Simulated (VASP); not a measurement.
# TlZnIBr2 (P4/mmm) in VASP: notebook

TlZnIBr2 is run at these levels: PBE+D3(BJ); tasks: single point, relaxation of cell and atoms.

Everything below comes from runs of VASP 6.6.1. Logs are shortened: lines on timing, memory, paths and dates and some standing lists are left out, and cuts for length are marked.

### 1 The cell of the first run

Symmetry: P4/mmm, No. 123, tetragonal system. The conventional cell has a = 5.195 Å, b = 5.195 Å, c = 5.635 Å, α = 90.00°, β = 90.00°, γ = 90.00°. Tl (site symmetry 4/mmm) has 4 I at 3.67 Å and 8 Br at 3.83 Å and 8 Zn at 4.63 Å within 4.8 Å. Zn (site symmetry 4/mmm) has 4 Br at 2.60 Å and 2 I at 2.82 Å within 3.4 Å. Within 3.9 Å of I (site symmetry 4/mmm) lie 2 Zn at 2.82 Å and 4 Tl at 3.67 Å and 8 Br at 3.83 Å. Br (site symmetry mmm) has 2 Zn at 2.60 Å within 3.4 Å.

### 2 Single point, PBE+D3(BJ)

Contents of INCAR:

```
SYSTEM = TlZnIBr2
PREC = Accurate
ENCUT = 520
EDIFF = 1E-7
ISMEAR = -1
SIGMA = 0.02
LREAL = .FALSE.
LASPH = .TRUE.
NELM = 100
ALGO = Normal
ISIF = 2
LWAVE = .FALSE.
LCHARG = .FALSE.
GGA = PE
IVDW = 12
NBANDS = 31
```

Contents of KPOINTS:

```
regular mesh
0
G
  4 4 4
  0 0 0
```

Contents of POSCAR:

```
TlZnIBr2
1.0
    5.1946494532      0.0000000000      0.0000000000
    0.0000000000      5.1946494532      0.0000000000
    0.0000000000      0.0000000000      5.6353316977
Tl Zn I Br
1 1 1 2
Direct
    0.0000000000      0.0000000000      0.0000000000
    0.5000000000      0.5000000000      0.5000000000
    0.5000000000      0.5000000000      0.0000000000
    0.5000000000      0.0000000000      0.5000000000
    0.0000000000      0.5000000000      0.5000000000
```

Potentials or basis: VASP PAW PBE potentials, release 64 (Tl_d, Zn, I, Br).

Launch:

```console
cat potpaw_PBE.64/Tl_d/POTCAR potpaw_PBE.64/Zn/POTCAR potpaw_PBE.64/I/POTCAR potpaw_PBE.64/Br/POTCAR > POTCAR
mpirun -np 1 vasp_std > vasp.out
```

OUTCAR:

```text
SYSTEM = TlZnIBr2
   PREC = Accurate
   ENCUT = 520
   EDIFF = 1E-7
   ISMEAR = -1
   LREAL = .FALSE.
   LASPH = .TRUE.
   NELM = 100
   ISIF = 2
   GGA = PE
   IVDW = 12
 IVDW          = 12

 ion  position               nearest neighbor table
   1  0.000  0.000  0.000-   3 3.67   3 3.67   3 3.67   3 3.67
   2  0.500  0.500  0.500-   4 2.60   5 2.60   4 2.60   5 2.60   3 2.82   3 2.82
   3  0.500  0.500  0.000-   2 2.82   2 2.82   1 3.67   1 3.67   1 3.67   1 3.67
   4  0.500  0.000  0.500-   2 2.60   2 2.60
   5  0.000  0.500  0.500-   2 2.60   2 2.60

  LATTYP: Found a simple tetragonal cell.
 ALAT       =     5.1946494532
 C/A-ratio  =     1.0848338754

  Lattice vectors:

 A1 = (   5.1946494532,   0.0000000000,   0.0000000000)
 A2 = (   0.0000000000,   5.1946494532,   0.0000000000)
 A3 = (   0.0000000000,   0.0000000000,   5.6353316977)

Analysis of symmetry for initial positions (statically):
=====================================================================
 Subroutine PRICEL returns:
 Original cell was already a primitive cell.

 Routine SETGRP: Setting up the symmetry group for a
 simple tetragonal supercell.

 Subroutine GETGRP returns: Found 16 space group operations
 (whereof 16 operations were pure point group operations)
 out of a pool of 16 trial point group operations.

The static configuration has the point symmetry D_4h.

Analysis of symmetry for dynamics (positions and initial velocities):
=====================================================================
 Subroutine PRICEL returns:
 Original cell was already a primitive cell.

 Routine SETGRP: Setting up the symmetry group for a
 simple tetragonal supercell.

 Subroutine GETGRP returns: Found 16 space group operations
 (whereof 16 operations were pure point group operations)
 out of a pool of 16 trial point group operations.

The dynamic configuration has the point symmetry D_4h.

 Subroutine INISYM returns: Found 16 space group operations
 (whereof 16 operations are pure point group operations),
 and found     1 'primitive' translations

----------------------------------------------------------------------------------------

                                     Primitive cell

  volume of cell :     152.0659

  direct lattice vectors                    reciprocal lattice vectors
     5.194649453  0.000000000  0.000000000     0.192505771  0.000000000  0.000000000
     0.000000000  5.194649453  0.000000000     0.000000000  0.192505771  0.000000000
     0.000000000  0.000000000  5.635331698     0.000000000  0.000000000  0.177451844

  length of vectors
     5.194649453  5.194649453  5.635331698     0.192505771  0.192505771  0.177451844

  position of ions in fractional coordinates (direct lattice)
     0.000000000  0.000000000  0.000000000
     0.500000000  0.500000000  0.500000000
     0.500000000  0.500000000  0.000000000
     0.500000000  0.000000000  0.500000000
     0.000000000  0.500000000  0.500000000

  ion indices of the primitive-cell ions
   primitive index   ion index
                 1           1
                 2           2
                 3           3
                 4           4
                 5           5

----------------------------------------------------------------------------------------

 KPOINTS: regular mesh

Automatic generation of k-mesh.
 Grid dimensions read from file:
 generate k-points for:    4    4    4

 Generating k-lattice:

  Cartesian coordinates                     Fractional coordinates (reciprocal lattice)
     0.048126443  0.000000000  0.000000000     0.250000000  0.000000000  0.000000000
     0.000000000  0.048126443  0.000000000     0.000000000  0.250000000  0.000000000
     0.000000000  0.000000000  0.044362961     0.000000000  0.000000000  0.250000000

  Length of vectors
     0.048126443  0.048126443  0.044362961

  Shift w.r.t. Gamma in fractional coordinates (k-lattice)
     0.000000000  0.000000000  0.000000000

 Subroutine IBZKPT returns following result:
 ===========================================

 Found     18 irreducible k-points:

 Following reciprocal coordinates:
            Coordinates               Weight
  0.000000  0.000000  0.000000      1.000000
  0.250000  0.000000  0.000000      4.000000
  0.500000  0.000000  0.000000      2.000000
  0.250000  0.250000  0.000000      4.000000
  0.500000  0.250000  0.000000      4.000000
  0.500000  0.500000  0.000000      1.000000
[... 10 lines left out ...]
  0.500000  0.250000  0.500000      4.000000
  0.500000  0.500000  0.500000      1.000000
   k-points           NKPTS =     18   k-points in BZ     NKDIM =     18   number of bands    NBANDS=     31
   number of dos      NEDOS =    301   number of ions     NIONS =      5
   total plane-waves  NPLWV =  67200
   dimension x,y,z NGX =    40 NGY =   40 NGZ =   42
   dimension x,y,z NGXF=    80 NGYF=   80 NGZF=   84
   ions per type =               1   1   1   2
   NGX,Y,Z   is equivalent  to a cutoff of  12.80, 12.80, 12.39 a.u.
   NGXF,Y,Z  is equivalent  to a cutoff of  25.60, 25.60, 24.78 a.u.
 SYSTEM =  TlZnIBr2
   PREC   = accura    normal or accurate (medium, high low for compatibility)
   ISTART =      0    job   : 0-new  1-cont  2-samecut
   ICHARG =      2    charge: 1-file 2-atom 10-const
   ISPIN  =      1    spin polarized calculation?
   LNONCOLLINEAR =      F non collinear calculations
   LSORBIT =      F    spin-orbit coupling
   LASPH  =      T    aspherical Exc in radial PAW
   ENCUT  =  520.0 eV  38.22 Ry    6.18 a.u.   9.66  9.66 10.48*2*pi/ulx,y,z
   NELM   =    100;   NELMIN=  2; NELMDL= -5     # of ELM steps
   EDIFF  = 0.1E-06   stopping-criterion for ELM
   LREAL  =      F    real-space projection
   EDIFFG = 0.1E-05   stopping-criterion for IOM
   NSW    =      0    number of steps for IOM
   IBRION =     -1    ionic relax: 0-MD 1-quasi-New 2-CG
   NFREE  =      0    steps in history (QN), initial steepest desc. (CG)
   ISIF   =      2    stress and relaxation
   ISYM   =      2    0-nonsym 1-usesym 2-fastsym
   POTIM  = 0.5000    time-step for ionic-motion
   TEBEG  =    0.0;   TEEND  =   0.0 temperature during run
   PSTRESS=    0.0 pullay stress
   NELECT =      46.0000    total number of electrons
   NUPDOWN=      -1.0000    fix difference up-down
   EMIN   =  10.00;   EMAX   =-10.00  energy-range for DOS
   EFERMI =   0.00;   METHOD = LEGACY
   ISMEAR =    -1;   SIGMA  =   0.02  broadening in eV -4-tet -1-fermi 0-gaus
   EFERMI_NEDOS =   21; number of points for ismear=-14 and -15
   IALGO  =     38    algorithm
   IMIX   =      4    mixing-type and parameters
     AMIX     =   0.40;   BMIX     =  1.00
     AMIX_MAG =   1.60;   BMIX_MAG =  1.00
  volume/ion in A,a.u.               =      30.41       205.24
  Fermi-wavevector in a.u.,A,eV,Ry     =   1.098964  2.076741 16.432052  1.207722
  Thomas-Fermi vector in A             =   2.235350
   LORBIT       =      0    0 simple, 1 ext, 2 COOP (PROOUT), +10 PAW based schemes
   GGA     = PE    functional components
   LHFCALC =     F    Hartree Fock is set to
   AEXX    =    0.0000 exact exchange contribution
   IVDW    =    12    specifies the selected vdW correction
   LEPSILON=     F    determine dielectric tensor
   LRPA    =     F    only Hartree local field effects (RPA)
 non-spin polarized calculation
  energy-cutoff  :      520.00
  volume of cell :      152.07
 maximum number of plane-waves:      4117
 NGX is ok and might be reduce to    40
   NGX = 19   NGY = 19   NGZ = 21

 number of electron      45.9999996 magnetization

 Free energy of the ion-electron system (eV)
  ---------------------------------------------------
  ext. energy  EPLUGINS =         0.00000000
  ---------------------------------------------------
  free energy    TOTEN  =       -11.40842583 eV

  energy without entropy =      -11.40753943  energy(sigma->0) =      -11.40798263

 E-fermi :   1.9503     XC(G=0):  -8.8179

 val. band max:        1.9501117062   @ k =   0.5000   0.0000   0.5000
 cond. band min:       3.3832153838   @ k =   0.2500   0.0000   0.0000
 fundamental gap:      1.4331036777
 Fermi energy:         1.9502656737

 k-point     1 :       0.0000    0.0000    0.0000
  band No.  band energies     occupation
      1     -12.2419      2.00000
      2     -11.5479      2.00000
      3      -9.6494      2.00000
      4      -8.1595      2.00000
      5      -8.1572      2.00000
      6      -8.1572      2.00000
[... 23 lines left out ...]
     30       8.6659      0.00000
     31       8.7760      0.00000

 k-point     2 :       0.2500    0.0000    0.0000
  band No.  band energies     occupation
      1     -12.1277      2.00000
      2     -11.6264      2.00000
      3      -9.6462      2.00000
      4      -8.1654      2.00000
      5      -8.1609      2.00000
      6      -8.1576      2.00000
[... 23 lines left out ...]
     30       9.5952      0.00000
     31       9.8435      0.00000

 k-point     3 :       0.5000    0.0000    0.0000
  band No.  band energies     occupation
      1     -11.9123      2.00000
      2     -11.8058      2.00000
      3      -9.6441      2.00000
      4      -8.1715      2.00000
      5      -8.1713      2.00000
      6      -8.1647      2.00000
[... 23 lines left out ...]
     30      10.8993      0.00000
     31      11.1484      0.00000

 k-point     4 :       0.2500    0.2500    0.0000
  band No.  band energies     occupation
      1     -12.0311      2.00000
      2     -11.6714      2.00000
      3      -9.6702      2.00000
      4      -8.1690      2.00000
      5      -8.1607      2.00000
      6      -8.1603      2.00000
[... 431 lines left out ...]
     30       9.7018      0.00000
     31      10.1971      0.00000

 k-point    17 :       0.5000    0.2500    0.5000
  band No.  band energies     occupation
      1     -11.8334      2.00000
      2     -11.7895      2.00000
      3      -9.6321      2.00000
      4      -8.1616      2.00000
      5      -8.1554      2.00000
      6      -8.1511      2.00000
[... 23 lines left out ...]
     30       8.9863      0.00000
     31      11.0672      0.00000

 k-point    18 :       0.5000    0.5000    0.5000
  band No.  band energies     occupation
      1     -11.7847      2.00000
      2     -11.7847      2.00000
      3      -9.6391      2.00000
      4      -8.1578      2.00000
      5      -8.1505      2.00000
      6      -8.1505      2.00000
[... 23 lines left out ...]
     30       8.5181      0.00000
     31      10.4686      0.00000

------------------------ aborting loop because EDIFF is reached ----------------------------------------

 Edisp (eV)   -1.49696

 E8    (eV) :    -0.6711

  FORCE on cell =-STRESS in cart. coord.  units (eV):
  Direction    XX          YY          ZZ          XY          YZ          ZX
  --------------------------------------------------------------------------------------
  -------------------------------------------------------------------------------------
  Total       0.04768     0.04768     0.00838     0.00000    -0.00000     0.00000
  in kB       0.50238     0.50238     0.08829     0.00000    -0.00000     0.00000
  external pressure =        0.36 kB  Pullay stress =        0.00 kB

 VOLUME and BASIS-vectors are now :
 -----------------------------------------------------------------------------
  energy-cutoff  :      520.00
  volume of cell :      152.07
      direct lattice vectors                 reciprocal lattice vectors
     5.194649453  0.000000000  0.000000000     0.192505771  0.000000000  0.000000000
     0.000000000  5.194649453  0.000000000     0.000000000  0.192505771  0.000000000
     0.000000000  0.000000000  5.635331698     0.000000000  0.000000000  0.177451844

 POSITION                                       TOTAL-FORCE (eV/Angst)
 -----------------------------------------------------------------------------------
      0.00000      0.00000      0.00000         0.000000      0.000000      0.000000
      2.59732      2.59732      2.81767         0.000000      0.000000      0.000000
      2.59732      2.59732      0.00000         0.000000      0.000000      0.000000
      2.59732      0.00000      2.81767         0.000000      0.000000      0.000000
      0.00000      2.59732      2.81767         0.000000      0.000000      0.000000
 -----------------------------------------------------------------------------------
    total drift:                               -0.000000      0.000000     -0.000000

  FREE ENERGIE OF THE ION-ELECTRON SYSTEM (eV)
  ---------------------------------------------------
  free  energy   TOTEN  =       -12.9053852437 eV

  energy  without entropy=      -12.9044988473  energy(sigma->0) =      -12.90494205
```

It took 38 s on 1 thread of Intel Xeon 6975P-C (Granite Rapids), shared host; peak memory 0.31 GiB.

What came out:

| Item | Value |
| --- | --- |
| Free energy | -12.9054 eV |
| Pressure | 0.0 GPa |
| Band gap on the k mesh | zero (bands 23 and 24 overlap by 0.18 eV) |
| Dispersion energy per atom | -0.299 eV |

Caveat: spin-orbit coupling is left out, which moves the levels of the heavy elements.

[end of part 1 of 2]

The gap in the log of VASP goes by the Fermi energy; the results here count the filled bands.